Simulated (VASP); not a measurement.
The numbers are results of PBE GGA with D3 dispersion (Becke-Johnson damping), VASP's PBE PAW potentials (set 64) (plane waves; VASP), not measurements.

A VASP calculation is set up with these files.

### KPOINTS
```
Regular mesh
0
gamma
12 12 1
0 0 0
```

### INCAR
```
# general
SYSTEM  = MoSe2 monolayer
PREC    = Accurate
ENCUT   = 400
LREAL   = .FALSE.
LASPH   = .TRUE.
ISYM    = 0

# electronic loop
EDIFF   = 1E-6
NELM    = 100
ALGO    = Normal
LMAXMIX = 4

# smearing
ISMEAR  = 0
SIGMA   = 0.05

# functional
GGA     = PE
IVDW    = 12

# ions
ISIF    = 2

# output
LWAVE   = .FALSE.
LCHARG  = .FALSE.
LORBIT  = 11
LVHAR   = .TRUE.

# other
LDIPOL  = .TRUE.
IDIPOL  = 3
DIPOL   = 0.5 0.5 0.5
```

File POSCAR:
```
MoSe2 monolayer
1.0
  3.3509389656   0.0000000000   0.0000000000
 -1.6754694828   2.9019986988   0.0000000000
  0.0000000000   0.0000000000  19.3920800014
Mo Se
1 2
direct
  0.6666670000   0.3333330000   0.5000000000
  0.3333330000   0.6666670000   0.5852776906
  0.3333330000   0.6666670000   0.4147223094
```

### KPOINTS_OPT
```
k-points along high-symmetry lines
15
Line-mode
Reciprocal
  0.000000   0.000000   0.000000 ! GAMMA
  0.500000   0.000000   0.000000 ! M

  0.500000   0.000000   0.000000 ! M
  0.333333   0.333333   0.000000 ! K

  0.333333   0.333333   0.000000 ! K
  0.000000   0.000000   0.000000 ! GAMMA
```

POTCAR, in this order: Mo_sv Se (PBE.64 set). Program: vasp_std.

The resulting files:

OUTCAR:
```
 ion  position               nearest neighbor table
   1  0.667  0.333  0.500-   2 2.55   3 2.55   2 2.55   3 2.55   2 2.55   3 2.55
   2  0.333  0.667  0.585-   1 2.55   1 2.55   1 2.55
   3  0.333  0.667  0.415-   1 2.55   1 2.55   1 2.55
 Subroutine IBZKPT returns following result:
 Found     74 irreducible k-points:

 Following reciprocal coordinates:
            Coordinates               Weight
  0.000000  0.000000  0.000000      1.000000
  0.083333  0.000000  0.000000      2.000000
  0.000000  0.083333  0.000000      2.000000
 -0.083333  0.083333  0.000000      2.000000
  0.166667  0.000000  0.000000      2.000000
  0.000000  0.166667  0.000000      2.000000
 -0.166667  0.166667  0.000000      2.000000
  0.250000  0.000000  0.000000      2.000000
  0.000000  0.250000  0.000000      2.000000
 -0.250000  0.250000  0.000000      2.000000
  0.333333  0.000000  0.000000      2.000000
  0.000000  0.333333  0.000000      2.000000
 -0.333333  0.333333  0.000000      2.000000
  0.416667 -0.000000  0.000000      2.000000
  0.000000  0.416667  0.000000      2.000000
 -0.416667  0.416667  0.000000      2.000000
  0.500000  0.000000  0.000000      1.000000
  0.000000  0.500000  0.000000      1.000000
  0.500000  0.500000  0.000000      1.000000
  0.083333  0.083333  0.000000      2.000000
 -0.083333  0.166667  0.000000      2.000000
 -0.166667  0.083333  0.000000      2.000000
  0.166667  0.083333  0.000000      2.000000
 -0.083333  0.250000  0.000000      2.000000
 -0.250000  0.166667  0.000000      2.000000
 -0.166667  0.250000  0.000000      2.000000
  0.083333  0.166667  0.000000      2.000000
  0.250000 -0.083333  0.000000      2.000000
  0.250000  0.083333  0.000000      2.000000
 -0.083333  0.333333  0.000000      2.000000
 -0.333333  0.250000  0.000000      2.000000
...
```

**OSZICAR**
```
       N       E                     dE             d eps       ncg     rms          rms(c)
DAV:   1     0.124979021338E+03    0.12498E+03   -0.12351E+04  3636   0.985E+02
DAV:   2    -0.123176821259E+02   -0.13730E+03   -0.13573E+03  3420   0.222E+02
DAV:   3    -0.209403789249E+02   -0.86227E+01   -0.85461E+01  3400   0.511E+01
DAV:   4    -0.210495896125E+02   -0.10921E+00   -0.10872E+00  3287   0.592E+00
DAV:   5    -0.210514599496E+02   -0.18703E-02   -0.18679E-02  3278   0.716E-01    0.169E+01
DAV:   6    -0.204215877756E+02    0.62987E+00   -0.10391E+01  2706   0.198E+01    0.524E+00
DAV:   7    -0.202040479479E+02    0.21754E+00   -0.65546E+00  2679   0.143E+01    0.478E+00
DAV:   8    -0.199843812925E+02    0.21967E+00   -0.10926E+00  2640   0.646E+00    0.988E-01
DAV:   9    -0.199829936353E+02    0.13877E-02   -0.58390E-02  3162   0.149E+00    0.654E-01
DAV:  10    -0.199802241002E+02    0.27695E-02   -0.12458E-02  2924   0.746E-01    0.143E-01
DAV:  11    -0.199797490234E+02    0.47508E-03   -0.62558E-04  3294   0.161E-01    0.541E-02
DAV:  12    -0.199795573351E+02    0.19169E-03   -0.27660E-04  3243   0.695E-02    0.321E-02
DAV:  13    -0.199796107461E+02   -0.53411E-04   -0.21415E-04  3148   0.712E-02    0.187E-02
DAV:  14    -0.199798085929E+02   -0.19785E-03   -0.65914E-05  3166   0.503E-02    0.169E-02
DAV:  15    -0.199798870573E+02   -0.78464E-04   -0.11523E-05  3039   0.181E-02    0.857E-03
DAV:  16    -0.199799403571E+02   -0.53300E-04   -0.75130E-06  2779   0.112E-02    0.335E-03
DAV:  17    -0.199799562320E+02   -0.15875E-04   -0.76254E-07  2387   0.347E-03    0.189E-03
DAV:  18    -0.199799641012E+02   -0.78692E-05   -0.16096E-06  2397   0.382E-03    0.157E-03
DAV:  19    -0.199799766934E+02   -0.12592E-04   -0.47174E-07  1968   0.230E-03    0.889E-04
DAV:  20    -0.199799880609E+02   -0.11368E-04   -0.87737E-07  2399   0.313E-03    0.140E-03
DAV:  21    -0.199799912374E+02   -0.31764E-05   -0.17466E-07  2028   0.155E-03    0.456E-04
DAV:  22    -0.199799923134E+02   -0.10760E-05   -0.57255E-08  1564   0.874E-04    0.146E-04
DAV:  23    -0.199799925393E+02   -0.22595E-06   -0.89692E-09  1282   0.321E-04
   1 F= -.20985015E+02 E0= -.20985015E+02  d E =-.782178E-28
       N       E                     dE             ncg
```

OUTCAR:
```
------------------------ aborting loop because EDIFF is reached ----------------------------------------
 Edisp (eV)   -1.00502
  FORCE on cell =-STRESS in cart. coord.  units (eV):
  Direction    XX          YY          ZZ          XY          YZ          ZX
  --------------------------------------------------------------------------------------
  Total      -1.71064    -1.71062    -0.13462     0.00002     0.00000     0.00000
  in kB     -14.53385   -14.53370    -1.14376     0.00018     0.00000     0.00000
  external pressure =      -10.07 kB  Pullay stress =        0.00 kB
  volume of cell :      188.58
      direct lattice vectors                 reciprocal lattice vectors
     3.350938966  0.000000000  0.000000000     0.298423818  0.172295046  0.000000000
    -1.675469483  2.901998699  0.000000000     0.000000000  0.344590092  0.000000000
     0.000000000  0.000000000 19.392080001     0.000000000  0.000000000  0.051567444
 POSITION                                       TOTAL-FORCE (eV/Angst)
 -----------------------------------------------------------------------------------
      1.67547      0.96733      9.69604        -0.000056      0.000031      0.000002
     -0.00000      1.93467     11.34975         0.000028     -0.000016     -0.001642
     -0.00000      1.93467      8.04233         0.000028     -0.000016      0.001640
 -----------------------------------------------------------------------------------
    total drift:                               -0.000000     -0.000000      0.000002
  FREE ENERGIE OF THE ION-ELECTRON SYSTEM (eV)
  ---------------------------------------------------
  free  energy   TOTEN  =       -20.9850154978 eV

  energy  without entropy=      -20.9850154978  energy(sigma->0) =      -20.98501550

 total charge

# of ion       s       p       d       tot
------------------------------------------
    1        2.268   6.177   3.911  12.356
    2        1.477   2.322   0.059   3.858
    3        1.477   2.322   0.059   3.858
--------------------------------------------------
tot          5.222  10.821   4.029  20.072
```
(Selected blocks of OUTCAR.)

The cell holds a wide vacuum, so values per volume refer to the whole cell.

The cell is a sheet with vacuum, built from a generated structure.
